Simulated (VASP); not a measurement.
# Sr5Al6O14 in VASP: electric field gradients with PBE

Aim: the electric field gradients of Sr5Al6O14 with PBE.

Program: VASP 6.6.1. These are calculated values, not measurements. Logs are shortened: lines on timing, memory, paths and dates and some standing lists are left out, and cuts for length are marked.

## (1) The cell of the first run

The cell holds a disordered packing, 25 atoms: a = 7.218 Å, b = 7.215 Å, c = 7.278 Å, α = 93.46°, β = 87.42°, γ = 83.85°.

## (2) Electric field gradients, PBE

The input, INCAR:

```
ALGO     = Normal         # electronic algorithm
EDIFF    = 1E-8           # SCF threshold, eV
ENCUT    = 520            # plane-wave cutoff, eV
GGA      = PE             # functional
ISIF     = 2              # what is computed and relaxed
ISMEAR   = 0              # smearing method
ISYM     = 0            
LASPH    = T              # aspherical terms in the spheres
LCHARG   = F              # write CHGCAR
LEFG     = T            
LREAL    = Auto         
LWAVE    = F              # write WAVECAR
NBANDS   = 94             # bands
NELM     = 60             # most SCF steps
PREC     = Accurate       # precision mode
SIGMA    = 0.01           # smearing width, eV
```

The input, KPOINTS:

```
k-points
0
Gamma
  2 2 2
```

The input, POSCAR:

```
Sr5Al6O14
1.0
    7.2056822000      0.3898651800      0.1692434500
    0.3898651800      7.2008980200     -0.2235529200
    0.1692434500     -0.2235529200      7.2727158900
Al Sr O
6 5 14
Direct
    0.1947560200      0.8016290700      0.4223736500
    0.9876345200      0.4747551000      0.5067074500
    0.6569252600      0.8725960900      0.9000949500
    0.9049641500      0.0965275900      0.6507334500
    0.5112478700      0.5877816600      0.1648532800
    0.6450116000      0.8168896600      0.4900710100
    0.8197703200      0.1284637800      0.1977697800
    0.2367831300      0.8712521700      0.8784556900
    0.3437351500      0.1594403400      0.2861008700
    0.5181091400      0.4417288000      0.6841574700
    0.0084664400      0.5664075600      0.0884921200
    0.1007529100      0.8660382200      0.2105065700
    0.8379178000      0.6587416700      0.4312626800
    0.7139412900      0.0478963400      0.5065253400
    0.4480054700      0.7891081800      0.3475799100
    0.6972735100      0.6826577000      0.0414655300
    0.5523833000      0.7723886200      0.7073748400
    0.5626131200      0.3904338800      0.2924478800
    0.3463740700      0.5558242100     -0.0071674100
    0.4878877400      0.0454403700      0.9990606200
    0.1387998100      0.0049461300      0.5759474500
    0.8901663000      0.3454171600      0.6839774500
    0.0418313400      0.3279293700      0.3004650700
    0.1893483900      0.5957337400      0.5542893200
    0.8688103500      0.9790525600      0.8588070400
```

Potentials or basis: VASP PAW PBE potentials, release 64 (Al, Sr_sv, O).

Run with:

```console
> cat potpaw_PBE.64/Al/POTCAR potpaw_PBE.64/Sr_sv/POTCAR potpaw_PBE.64/O/POTCAR > POTCAR
> mpirun -np 1 vasp_std > vasp.out
```

OUTCAR:

```text
EDIFF = 1E-8
   ENCUT = 520
   GGA = PE
   ISIF = 2
   ISMEAR = 0
   ISYM = 0
   LASPH = T
   LREAL = Auto
   NELM = 60
   PREC = Accurate

 ion  position               nearest neighbor table
   1  0.195  0.802  0.422-  12 1.78  21 1.79  24 1.82  15 1.87   2 3.00   9 3.10   5 3.10   4 3.16
                            11 3.30   6 3.32   8 3.36   7 3.88  10 3.94   8 4.02
   2  0.988  0.475  0.507-  13 1.75  23 1.79  22 1.80  24 1.81   1 3.00   4 3.09  11 3.15   6 3.31
                             9 3.51   7 3.60  10 3.61  10 4.08
   3  0.657  0.873  0.900-  20 1.75  16 1.77  17 1.77  25 1.80   6 2.99   8 3.04   7 3.11   4 3.13
                             5 3.13  11 3.56  10 3.65   9 3.87   8 4.18
   4  0.905  0.097  0.651-  22 1.79  21 1.79  25 1.80  14 1.82   2 3.09   6 3.11   3 3.13   1 3.16
                             8 3.31   7 3.40  10 3.53   7 3.99   9 4.12
   5  0.511  0.588  0.165-  18 1.76  19 1.79  16 1.80  15 1.91   6 3.06   1 3.10   3 3.13   8 3.53
                             9 3.58  10 3.59  11 3.59  11 3.71   7 3.82  10 3.99   9 4.20
   6  0.645  0.817  0.490-  13 1.72  17 1.75  14 1.79  15 1.82   3 2.99   5 3.06   4 3.11   2 3.31
                             1 3.32  10 3.32   7 3.48   9 3.55   8 3.96  11 4.04
   7  0.820  0.128  0.198-  23 2.38  14 2.46  18 2.54  25 2.63  12 2.63  20 2.95   3 3.11   4 3.40
                             9 3.45   6 3.48   2 3.60  11 3.69   5 3.82   1 3.88   9 3.89   8 3.94
   8  0.237  0.871  0.878-  20 2.48  19 2.53  21 2.56  17 2.56  12 2.57  25 2.70   3 3.04  24 3.05
                            11 3.29   4 3.31   1 3.36   5 3.53   9 3.68  10 3.69   7 3.94   6 3.96
   9  0.344  0.159  0.286-  20 2.35  23 2.37  18 2.42  15 2.77  21 2.87  12 2.93   1 3.10  14 3.23
                             7 3.45   2 3.51   6 3.55   5 3.58   8 3.68  10 3.78   3 3.87   7 3.89
  10  0.518  0.442  0.684-  17 2.42  19 2.56  22 2.70  24 2.74  18 2.85  14 3.21   6 3.32  16 3.42
                            13 3.45   4 3.53   5 3.59   2 3.61   3 3.65   8 3.69   9 3.78   1 3.94
  11  0.008  0.566  0.088-  16 2.36  23 2.38  12 2.46  19 2.50  13 2.74   2 3.15   8 3.29   1 3.30
                            22 3.45   3 3.56   5 3.59   7 3.69   5 3.71   9 3.98   6 4.04   7 4.15
  12  0.101  0.866  0.211-   1 1.78  11 2.46   8 2.57   7 2.63   9 2.93
  13  0.838  0.659  0.431-   6 1.72   2 1.75  11 2.74  10 3.45
  14  0.714  0.048  0.507-   6 1.79   4 1.82   7 2.46  10 3.21   9 3.23
  15  0.448  0.789  0.348-   6 1.82   1 1.87   5 1.91   9 2.77
  16  0.697  0.683  0.041-   3 1.77   5 1.80  11 2.36  10 3.42
  17  0.552  0.772  0.707-   6 1.75   3 1.77  10 2.42   8 2.56
  18  0.563  0.390  0.292-   5 1.76   9 2.42   7 2.54  10 2.85
  19  0.346  0.556  0.993-   5 1.79  11 2.50   8 2.53  10 2.56
  20  0.488  0.045  0.999-   3 1.75   9 2.35   8 2.48   7 2.95
  21  0.139  0.005  0.576-   1 1.79   4 1.79   8 2.56   9 2.87
  22  0.890  0.345  0.684-   4 1.79   2 1.80  10 2.70  11 3.45
  23  0.042  0.328  0.300-   2 1.79   9 2.37  11 2.38   7 2.38
  24  0.189  0.596  0.554-   2 1.81   1 1.82  10 2.74   8 3.05
  25  0.869  0.979  0.859-   4 1.80   3 1.80   7 2.63   8 2.70

IMPORTANT INFORMATION: All symmetrisations will be switched off!
NOSYMM: (Re-)initialisation of all symmetry stuff for point group C_1.

----------------------------------------------------------------------------------------

                                     Primitive cell

  volume of cell :     375.6609

  direct lattice vectors                    reciprocal lattice vectors
     7.205682200  0.389865180  0.169243450     0.139274831 -0.007648423 -0.003476168
     0.389865180  7.200898020 -0.223552920    -0.007648423  0.139424239  0.004463689
     0.169243450 -0.223552920  7.272715890    -0.003476168  0.004463689  0.137718317

  length of vectors
     7.218205745  7.214908389  7.278118965     0.139527993  0.139705194  0.137834477

  position of ions in fractional coordinates (direct lattice)
     0.194756020  0.801629070  0.422373650
     0.987634520  0.474755100  0.506707450
     0.656925260  0.872596090  0.900094950
     0.904964150  0.096527590  0.650733450
     0.511247870  0.587781660  0.164853280
     0.645011600  0.816889660  0.490071010
[... 17 lines left out ...]
     0.189348390  0.595733740  0.554289320
     0.868810350  0.979052560  0.858807040

  ion indices of the primitive-cell ions
   primitive index   ion index
                 1           1
                 2           2
                 3           3
                 4           4
                 5           5
                 6           6
[... 17 lines left out ...]
                24          24
                25          25

----------------------------------------------------------------------------------------

[... 72 lines left out ...]
     AMIX_MAG =   1.60;   BMIX_MAG =  1.00
  volume/ion in A,a.u.               =      15.03       101.40
  Fermi-wavevector in a.u.,A,eV,Ry     =   1.210851  2.288177 19.948319  1.466160
  Thomas-Fermi vector in A             =   2.346385
   LORBIT       =      0    0 simple, 1 ext, 2 COOP (PROOUT), +10 PAW based schemes
   GGA     = PE    functional components
   LHFCALC =     F    Hartree Fock is set to
   AEXX    =    0.0000 exact exchange contribution
   IVDW    =     0    specifies the selected vdW correction
   LEPSILON=     F    determine dielectric tensor
   LRPA    =     F    only Hartree local field effects (RPA)
 non-spin polarized calculation
 Gauss-broadening in eV      SIGMA  =   0.01
  energy-cutoff  :      520.00
  volume of cell :      375.66
 maximum number of plane-waves:     10141
 NGX is ok and might be reduce to    54
   NGX = 27   NGY = 27   NGZ = 27

 number of electron     152.0000017 magnetization

 Free energy of the ion-electron system (eV)
  ---------------------------------------------------
  ext. energy  EPLUGINS =         0.00000000
  ---------------------------------------------------
  free energy    TOTEN  =      -172.41943584 eV

  energy without entropy =     -172.41943584  energy(sigma->0) =     -172.41943584

 E-fermi :   2.1606     XC(G=0):  -9.3837

 val. band max:        2.1018409399   @ k =   0.0000   0.0000   0.0000
 cond. band min:       5.0737796823   @ k =   0.0000   0.0000   0.0000
 fundamental gap:      2.9719387423
 Fermi energy:         2.1605946966

 k-point     1 :       0.0000    0.0000    0.0000
  band No.  band energies     occupation
      1     -31.3225      2.00000
      2     -30.6378      2.00000
      3     -30.5586      2.00000
      4     -30.4413      2.00000
      5     -30.4002      2.00000
      6     -16.0171      2.00000
[... 717 lines left out ...]
     87       8.6825      0.00000
     88       8.8162      0.00000
 [bands above 88 left out]

------------------------ aborting loop because EDIFF is reached ----------------------------------------

  FORCE on cell =-STRESS in cart. coord.  units (eV):
  Direction    XX          YY          ZZ          XY          YZ          ZX
  --------------------------------------------------------------------------------------
  -------------------------------------------------------------------------------------
  Total        0.6226529      0.8346204      0.6606858      0.0020368     -0.0458981     -0.1754755
  in kB        2.6555876      3.5596196      2.8177960      0.0086868     -0.1957536     -0.7483955
  external PRESSURE =       3.0110011 kB  Pullay stress =       0.0000000 kB

 VOLUME and BASIS-vectors are now :
 -----------------------------------------------------------------------------
  energy-cutoff  :      520.00
  volume of cell :      375.66
      direct lattice vectors                 reciprocal lattice vectors
     7.205682200  0.389865180  0.169243450     0.139274831 -0.007648423 -0.003476168
     0.389865180  7.200898020 -0.223552920    -0.007648423  0.139424239  0.004463689
     0.169243450 -0.223552920  7.272715890    -0.003476168  0.004463689  0.137718317

 POSITION                                       TOTAL-FORCE (eV/Angst)
 -----------------------------------------------------------------------------------
      1.78736      5.75395      2.92556         0.004122     -0.016226     -0.004292
      7.38743      3.69043      3.74616        -0.011380      0.025283     -0.000861
      5.22612      6.33837      6.46224        -0.012919     -0.015123      0.016412
      6.66865      0.90243      4.86418         0.032187     -0.009582      0.025785
      3.94095      4.39502      1.15406         0.004408      0.016423     -0.023339
      5.04917      6.02425      3.49069         0.001993     -0.007751     -0.015934
[... 17 lines left out ...]
      1.69045      4.23973      3.93006        -0.025772     -0.025556     -0.001594
      6.78742      7.19679      6.17403        -0.009791     -0.005508     -0.027634
 -----------------------------------------------------------------------------------
    total drift:                               -0.009613      0.004495     -0.004318

  FREE ENERGIE OF THE ION-ELECTRON SYSTEM (eV)
  ---------------------------------------------------
  free  energy   TOTEN  =      -172.4194358367 eV

  energy  without entropy=     -172.4194358367  energy(sigma->0) =     -172.41943584

 Electric field gradients (V/A^2)
---------------------------------------------------------------------
 ion       V_xx      V_yy      V_zz      V_xy      V_xz      V_yz
---------------------------------------------------------------------
   1      27.823    -7.084   -20.740    11.465    -5.740    12.491
   2       6.290    -7.918     1.628    -2.433     3.249     5.741
   3       0.100    -8.831     8.731     4.786    -0.173    -4.512
   4      -4.353    -8.184    12.537     2.999     0.174     6.391
   5       9.159    -1.579    -7.580   -10.514   -14.607    24.145
   6      -7.995    -1.987     9.982     4.914     9.323    -2.971
[... 17 lines left out ...]
  24     -16.869    16.242     0.627    19.068     6.122   -21.737
  25      -1.347     1.466    -0.120    23.899    -4.346   -18.407
---------------------------------------------------------------------

 Electric field gradients after diagonalization (V/A^2)
 (convention: |V_zz| > |V_xx| > |V_yy|)
----------------------------------------------------------------------
 ion       V_xx      V_yy      V_zz     asymmetry (V_yy - V_xx)/ V_zz
----------------------------------------------------------------------
   1     -30.207    -1.123    31.330       0.928
   2       7.977     3.372   -11.349       0.406
   3      10.012     1.719   -11.731       0.707
   4     -11.182    -3.220    14.403       0.553
   5     -29.402    -3.477    32.879       0.789
   6      13.989     0.548   -14.536       0.925
[... 17 lines left out ...]
  24     -33.027    -1.647    34.675       0.905
  25     -27.852    -4.758    32.609       0.708
----------------------------------------------------------------------

           NMR quadrupolar parameters

 Cq : quadrupolar parameter    Cq=e*Q*V_zz/h
 eta: asymmetry parameters     (V_yy - V_xx)/ V_zz
 Q  : nuclear electric quadrupole moment in mb (millibarn)
----------------------------------------------------------------------
 ion       Cq(MHz)       eta       Q (mb)
----------------------------------------------------------------------
   1       0.076       0.928       1.000
   2      -0.027       0.406       1.000
   3      -0.028       0.707       1.000
   4       0.035       0.553       1.000
   5       0.080       0.789       1.000
   6      -0.035       0.925       1.000
[... 17 lines left out ...]
  24       0.084       0.905       1.000
  25       0.079       0.708       1.000
----------------------------------------------------------------------
```

It took 8.1 min on 1 thread of Intel Xeon 6975P-C (Granite Rapids), shared host; peak memory 0.48 GiB.

What came out:

```
Free energy                             : -172.4194 eV
Pressure                                : 0.3 GPa
Largest force                           : 0.064 eV/Å
Band gap on the k mesh                  : 2.97 eV
Largest electric field gradient by atom : Al +31.3, -11.3, -11.7, +14.4, +32.9, -14.5; Sr +81.3, +82.9, +112.9, -69.0, -127.6; O +38.7, +33.3, +42.1, -51.8, +42.8, -22.9, +28.8, +31.0, +21.0, -34.8, +32.3, +34.7, +32.6 (each value once) V/Å²
```

Forces in eV/Å, atoms in the order of the input:
```
Al   0.004 -0.016 -0.004
Al  -0.011  0.025 -0.001
Al  -0.013 -0.015  0.016
Al   0.032 -0.010  0.026
Al   0.004  0.016 -0.023
Al   0.002 -0.008 -0.016
Sr  -0.026 -0.024 -0.047
Sr  -0.028  0.017 -0.019
Sr  -0.011 -0.016  0.032
Sr   0.006 -0.049 -0.002
Sr   0.010 -0.008 -0.038
O    0.010  0.033  0.034
O    0.008 -0.012  0.018
O   -0.008 -0.007  0.027
O   -0.015 -0.014 -0.011
O   -0.030  0.003 -0.010
O    0.032  0.035  0.019
O    0.019  0.061  0.009
O    0.021 -0.016  0.019
O    0.035  0.008 -0.024
O   -0.021  0.000 -0.007
O    0.018  0.012 -0.011
O   -0.004  0.015  0.042
O   -0.026 -0.026 -0.002
O   -0.010 -0.006 -0.028
```

Stress tensor (GPa, compression positive):
```
 0.27  0.00 -0.07
 0.00  0.36 -0.02
-0.07 -0.02  0.28
```

Levels at points of the mesh, in eV from the valence-band top:
| k point | band 72 | band 73 | band 74 | band 75 | band 76 | band 77 | band 78 | band 79 | band 80 | band 81 |
| --- | --- | --- | --- | --- | --- | --- | --- | --- | --- | --- |
| (0.00, 0.00, 0.00) | -0.58 | -0.50 | -0.41 | -0.18 | 0.00 | 2.97 | 5.02 | 5.08 | 5.21 | 5.72 |
| (0.50, 0.00, 0.00) | -0.61 | -0.55 | -0.40 | -0.31 | -0.10 | 3.92 | 4.26 | 5.18 | 5.26 | 5.64 |
| (0.00, 0.50, 0.00) | -0.62 | -0.47 | -0.33 | -0.18 | -0.04 | 4.00 | 4.46 | 5.12 | 5.27 | 5.47 |
| (0.50, 0.50, 0.00) | -0.62 | -0.53 | -0.46 | -0.23 | -0.04 | 4.30 | 4.77 | 4.88 | 5.28 | 5.59 |
| (0.00, 0.00, 0.50) | -0.58 | -0.41 | -0.37 | -0.30 | 0.00 | 4.04 | 4.27 | 5.17 | 5.27 | 5.67 |
| (0.50, 0.00, 0.50) | -0.59 | -0.56 | -0.39 | -0.21 | -0.06 | 4.43 | 4.60 | 4.98 | 5.16 | 5.60 |
| (0.00, 0.50, 0.50) | -0.51 | -0.44 | -0.33 | -0.18 | -0.04 | 4.48 | 4.67 | 5.14 | 5.24 | 5.60 |
| (0.50, 0.50, 0.50) | -0.63 | -0.54 | -0.38 | -0.22 | -0.04 | 4.57 | 4.86 | 5.28 | 5.39 | 5.44 |

Electric field gradients, principal values (V/Å²):
```
 atom    least   middle  greatest (by size)
 1 Al   -1.123  -30.207              31.330
 2 Al    3.372    7.977             -11.349
 3 Al    1.719   10.012             -11.731
 4 Al   -3.220  -11.182              14.403
 5 Al   -3.477  -29.402              32.879
 6 Al    0.548   13.989             -14.536
 7 Sr  -19.288  -62.021              81.309
 8 Sr  -13.155  -69.765              82.921
 9 Sr  -18.951  -93.957             112.909
10 Sr   17.065   51.943             -69.008
11 Sr   29.740   97.811            -127.551
 12 O   -6.912  -31.764              38.676
 13 O   -5.368  -27.968              33.336
 14 O  -13.930  -28.123              42.053
 15 O   18.507   33.340             -51.847
 16 O  -13.081  -29.700              42.781
 17 O    5.628   17.282             -22.910
 18 O   -0.033  -28.767              28.799
 19 O  -10.690  -20.313              31.004
 20 O   -9.344  -11.670              21.014
 21 O    0.170   34.642             -34.812
 22 O   -9.986  -22.292              32.278
 23 O  -13.048  -21.632              34.680
 24 O   -1.647  -33.027              34.675
 25 O   -4.758  -27.852              32.609
```

Caveat: the k points lie up to 0.44 Å⁻¹ apart; without QUAD_EFG the Cq values of the log hold for a quadrupole moment of 1 mb, not for the nuclei.
